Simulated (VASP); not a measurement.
All values below come from RPBE GGA, VASP's PBE PAW potentials (set 64) (plane waves; VASP).

Input for VASP

### KPOINTS
```
Automatic mesh
0
Gamma
7 7 3
0 0 0
```

INCAR:
```
ALGO=Normal
EDIFF=1E-7
EDIFFG=-0.01
ENCUT=520
GGA=RP
IBRION=2
ISIF=4
ISMEAR=0
LASPH=.True.
LCHARG=.False.
LMAXMIX=4
LREAL=.False.
LWAVE=.False.
NELM=100
NSW=30
PREC=Accurate
SIGMA=0.05
SYSTEM=TiS2
```

File POSCAR:
```
TiS2
1
    1.7450924665    -3.0225892048     0.0000000000
    1.7450924665     3.0225892048     0.0000000000
    0.0000000000     0.0000000000     7.5582167999
Ti S
1 2
Direct
  0.0000000000   0.0000000000   0.0000000000
  0.3333330000   0.6666670000   0.1895939191
  0.6666670000   0.3333330000   0.8104060809
```

POTCAR, in this order: Ti_sv S (PBE.64 set). Program: vasp_std.

The resulting files:

File OSZICAR:
```
       N       E                     dE             d eps       ncg     rms          rms(c)
DAV:   1     0.206588673739E+03    0.20659E+03   -0.11411E+04   640   0.140E+03
DAV:   2    -0.413015699835E+01   -0.21072E+03   -0.20768E+03   824   0.355E+02
DAV:   3    -0.226782852845E+02   -0.18548E+02   -0.17928E+02  1040   0.104E+02
DAV:   4    -0.232004946877E+02   -0.52221E+00   -0.52199E+00   912   0.176E+01
DAV:   5    -0.232248336773E+02   -0.24339E-01   -0.24339E-01   992   0.290E+00    0.144E+01
DAV:   6    -0.201144097779E+02    0.31104E+01   -0.45348E+01   888   0.528E+01    0.127E+01
DAV:   7    -0.193751535148E+02    0.73926E+00   -0.26007E+01   928   0.354E+01    0.634E+00
DAV:   8    -0.191620777569E+02    0.21308E+00   -0.70900E+00   800   0.201E+01    0.418E+00
DAV:   9    -0.189733056578E+02    0.18877E+00   -0.13716E+00   816   0.883E+00    0.663E-01
DAV:  10    -0.189757024848E+02   -0.23968E-02   -0.26799E-02   680   0.139E+00    0.547E-01
DAV:  11    -0.189834008734E+02   -0.76984E-02   -0.44870E-02   896   0.133E+00    0.675E-01
DAV:  12    -0.189746368448E+02    0.87640E-02   -0.64374E-02   944   0.170E+00    0.921E-02
DAV:  13    -0.189747363983E+02   -0.99553E-04   -0.14262E-03   760   0.305E-01    0.807E-02
DAV:  14    -0.189746292019E+02    0.10720E-03   -0.22891E-04   848   0.100E-01    0.487E-02
DAV:  15    -0.189745724059E+02    0.56796E-04   -0.31535E-04  1000   0.113E-01    0.104E-02
DAV:  16    -0.189745725867E+02   -0.18087E-06   -0.13709E-05   864   0.240E-02    0.948E-03
DAV:  17    -0.189745715920E+02    0.99471E-06   -0.21589E-06   816   0.981E-03    0.613E-03
DAV:  18    -0.189745717075E+02   -0.11551E-06   -0.36799E-07   656   0.423E-03    0.239E-03
DAV:  19    -0.189745716677E+02    0.39812E-07   -0.22514E-07   496   0.270E-03
   1 F= -.18974572E+02 E0= -.18974560E+02  d E =-.189746E+02
       N       E                     dE             d eps       ncg     rms          rms(c)
DAV:   1    -0.189801087198E+02   -0.55370E-02   -0.55833E-01   640   0.352E+00    0.488E-01
DAV:   2    -0.189822285336E+02   -0.21198E-02   -0.28164E-02   704   0.115E+00    0.248E-01
DAV:   3    -0.189820820255E+02    0.14651E-03   -0.23058E-03   864   0.418E-01    0.122E-01
DAV:   4    -0.189820301864E+02    0.51839E-04   -0.57930E-04   848   0.167E-01    0.112E-01
DAV:   5    -0.189820114806E+02    0.18706E-04   -0.38120E-04   808   0.142E-01    0.309E-02
DAV:   6    -0.189820093173E+02    0.21634E-05   -0.25247E-05   656   0.401E-02    0.122E-02
DAV:   7    -0.189820098526E+02   -0.53531E-06   -0.26253E-06   808   0.122E-02    0.293E-03
DAV:   8    -0.189820096036E+02    0.24897E-06   -0.17624E-06   696   0.689E-03    0.100E-03
DAV:   9    -0.189820096905E+02   -0.86938E-07   -0.29422E-07   672   0.331E-03
   2 F= -.18982010E+02 E0= -.18982008E+02  d E =-.743802E-02
       N       E                     dE             d eps       ncg     rms          rms(c)
DAV:   1    -0.189827724290E+02   -0.76283E-03   -0.39714E-01   640   0.297E+00    0.404E-01
DAV:   2    -0.189842702834E+02   -0.14979E-02   -0.19990E-02   704   0.971E-01    0.211E-01
DAV:   3    -0.189841644127E+02    0.10587E-03   -0.15839E-03   864   0.351E-01    0.104E-01
DAV:   4    -0.189841298968E+02    0.34516E-04   -0.40081E-04   848   0.139E-01    0.953E-02
DAV:   5    -0.189841170283E+02    0.12869E-04   -0.27225E-04   800   0.121E-01    0.259E-02
DAV:   6    -0.189841154178E+02    0.16104E-05   -0.18168E-05   656   0.342E-02    0.103E-02
DAV:   7    -0.189841159561E+02   -0.53829E-06   -0.18308E-06   808   0.102E-02    0.246E-03
DAV:   8    -0.189841157710E+02    0.18509E-06   -0.12050E-06   704   0.563E-03    0.850E-04
DAV:   9    -0.189841158515E+02   -0.80476E-07   -0.20720E-07   592   0.286E-03
   3 F= -.18984116E+02 E0= -.18984115E+02  d E =-.954418E-02
       N       E                     dE             d eps       ncg     rms          rms(c)
DAV:   1    -0.189940182976E+02   -0.99025E-02   -0.44525E-01   640   0.717E+00    0.653E-01
DAV:   2    -0.189908445804E+02    0.31737E-02   -0.75909E-02   672   0.215E+00    0.485E-01
DAV:   3    -0.189879190369E+02    0.29255E-02   -0.25132E-02   808   0.130E+00    0.200E-01
DAV:   4    -0.189868218446E+02    0.10972E-02   -0.45462E-03   752   0.451E-01    0.943E-02
DAV:   5    -0.189866700593E+02    0.15179E-03   -0.28412E-04   744   0.134E-01    0.291E-02
DAV:   6    -0.189866276348E+02    0.42425E-04   -0.74662E-05   832   0.602E-02    0.164E-02
DAV:   7    -0.189865917235E+02    0.35911E-04   -0.45550E-05   776   0.423E-02    0.536E-03
DAV:   8    -0.189865876342E+02    0.40892E-05   -0.70883E-06   872   0.180E-02    0.433E-03
DAV:   9    -0.189865864151E+02    0.12191E-05   -0.15257E-06   816   0.776E-03    0.117E-03
DAV:  10    -0.189865862987E+02    0.11641E-06   -0.25656E-07   728   0.320E-03    0.343E-04
DAV:  11    -0.189865862752E+02    0.23475E-07   -0.32119E-08   360   0.134E-03
   4 F= -.18986586E+02 E0= -.18986584E+02  d E =-.247042E-02
       N       E                     dE             d eps       ncg     rms          rms(c)
DAV:   1    -0.190093419954E+02   -0.22756E-01   -0.12586E+00   640   0.120E+01    0.111E+00
DAV:   2    -0.190006334150E+02    0.87086E-02   -0.22338E-01   672   0.370E+00    0.828E-01
DAV:   3    -0.189919560539E+02    0.86774E-02   -0.72382E-02   792   0.221E+00    0.333E-01
DAV:   4    -0.189888641340E+02    0.30919E-02   -0.12303E-02   768   0.727E-01    0.159E-01
DAV:   5    -0.189884558705E+02    0.40826E-03   -0.73530E-04   736   0.215E-01    0.483E-02
DAV:   6    -0.189883310939E+02    0.12478E-03   -0.23802E-04   840   0.113E-01    0.270E-02
DAV:   7    -0.189882226572E+02    0.10844E-03   -0.14246E-04   776   0.772E-02    0.914E-03
DAV:   8    -0.189882088965E+02    0.13761E-04   -0.22921E-05   896   0.332E-02    0.735E-03
DAV:   9    -0.189882052059E+02    0.36905E-05   -0.45482E-06   816   0.131E-02    0.203E-03
DAV:  10    -0.189882048857E+02    0.32021E-06   -0.77672E-07   848   0.576E-03    0.606E-04
DAV:  11    -0.189882048353E+02    0.50471E-07   -0.10372E-07   472   0.229E-03
   5 F= -.18988205E+02 E0= -.18988182E+02  d E =-.408898E-02
```

**OUTCAR**
```
------------------------ aborting loop because EDIFF is reached ----------------------------------------
  FORCE on cell =-STRESS in cart. coord.  units (eV):
  Direction    XX          YY          ZZ          XY          YZ          ZX
  --------------------------------------------------------------------------------------
  Total       -0.0198250     -0.0198250     -0.0227558      0.0000000      0.0000000      0.0000000
  in kB       -0.3983612     -0.3983613     -0.4572512      0.0000000      0.0000000      0.0000000
  external PRESSURE =      -0.4179912 kB  Pullay stress =       0.0000000 kB
  volume of cell :       79.73
      direct lattice vectors                 reciprocal lattice vectors
     1.730581121 -2.997454765 -0.000000000     0.288920290 -0.166808189 -0.000000000
     1.730581121  2.997454765  0.000000000     0.288920290  0.166808189  0.000000000
     0.000000000 -0.000000000  7.685503351     0.000000000 -0.000000000  0.130115095
  FREE ENERGIE OF THE ION-ELECTRON SYSTEM (eV)
  ---------------------------------------------------
  free  energy   TOTEN  =       -18.9882048353 eV

  energy  without entropy=      -18.9881590051  energy(sigma->0) =      -18.98818192

 reached required accuracy - stopping structural energy minimisation
```
(Selected blocks of OUTCAR.)

**CONTCAR**
```
TiS2
   1.00000000000000
     1.7305811208712365   -2.9974547646982481   -0.0000000000000000
     1.7305811208712365    2.9974547646982481    0.0000000000000000
     0.0000000000000000   -0.0000000000000000    7.6855033511818656
  Ti              S
     1     2
Direct
     0.0000000000000000    0.0000000000000000    0.0000000000000000
     0.3333330000000032    0.6666669999999968    0.1842079713834753
     0.6666669999999968    0.3333330000000032    0.8157920286165247
```

Without a dispersion term in the relaxation, distances and binding between the weakly bound layers, chains or molecules are unreliable, and so is what depends on them.

The compound is TiS2 in the 1T layered structure. This cell is one point of a volume scan, at 1.03 of the reference volume. Symmetry was kept, so distortions that lower it aren't found.
